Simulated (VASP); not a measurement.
VASP runs on TiCo (CsCl type) share one base input (PBE GGA, plane waves, VASP's PBE PAW potentials (set 64)) and change the settings named in each case.

POSCAR:
```
TiCo
1
    2.9900000000     0.0000000000     0.0000000000
    0.0000000000     2.9900000000     0.0000000000
    0.0000000000     0.0000000000     2.9900000000
Ti Co
1 1
Direct
  0.0000000000   0.0000000000   0.0000000000
  0.5000000000   0.5000000000   0.5000000000
```

### INCAR
```
ALGO=Normal
EDIFF=1E-6
ENCUT=400
GGA=PE
ISIF=2
ISMEAR=1
LASPH=T
LCHARG=F
LMAXMIX=4
LREAL=F
LWAVE=F
NELM=100
PREC=Accurate
SIGMA=0.1
SYSTEM=TiCo
```

File KPOINTS:
```
Automatic mesh
0
Gamma
11 11 11
0 0 0
```

POTCAR, in this order: Ti_sv Co (PBE.64 set). Program: vasp_std.

```json
[
 {"change": "base run", "E(σ→0) (eV/atom)": "-7.8120", "pressure (GPa)": "-4.19", "−TS (eV)": "0.0002", "electronic steps": "15"},
 {"change": "AMIX = 1.0, BMIX = 0.0001, IMIX = 1 (not converged)", "E(σ→0) (eV/atom)": "-1547.0223", "pressure (GPa)": "6492.16", "−TS (eV)": "-0.0007", "electronic steps": "100"},
 {"change": "AMIX = 0.2, BMIX = 3.0, IMIX = 4", "E(σ→0) (eV/atom)": "-7.8120", "pressure (GPa)": "-4.19", "−TS (eV)": "0.0002", "electronic steps": "20"},
 {"change": "AMIX = 0.05, BMIX = 0.0001, IMIX = 4", "E(σ→0) (eV/atom)": "-7.8120", "pressure (GPa)": "-4.17", "−TS (eV)": "0.0002", "electronic steps": "18"},
 {"change": "AMIX = 0.05, BMIX = 3.0, IMIX = 1", "E(σ→0) (eV/atom)": "-7.8120", "pressure (GPa)": "-4.87", "−TS (eV)": "0.0002", "electronic steps": "97"},
 {"change": "AMIX = 1.0, BMIX = 1.0, IMIX = 1 (not converged)", "E(σ→0) (eV/atom)": "-1008.5639", "pressure (GPa)": "6307.53", "−TS (eV)": "0.0000", "electronic steps": "100"}
]
```

 
With AMIX = 0.05, BMIX = 3.0 and IMIX = 1 the energy agrees with the base run, but the pressure is an artefact: the density mixes so slowly that the energy change per step falls below EDIFF before the density is self-consistent.

The base run's pressure lies -0.72 GPa from that at 800 eV (Pulay error).

Left out are runs that ran out of time, are held back, or changed the cell or the kind of run, fixed moments of cells without a moment, rows past the twelfth, gaps on odd meshes, pressures of charged cells and columns that move by less than the noise.

The compound is TiCo in the CsCl type structure. The cell was not relaxed at this level. The run is not spin-polarised, so no magnetic state was tried. The electron count is odd and the run is not spin-polarised, which forces a metal.
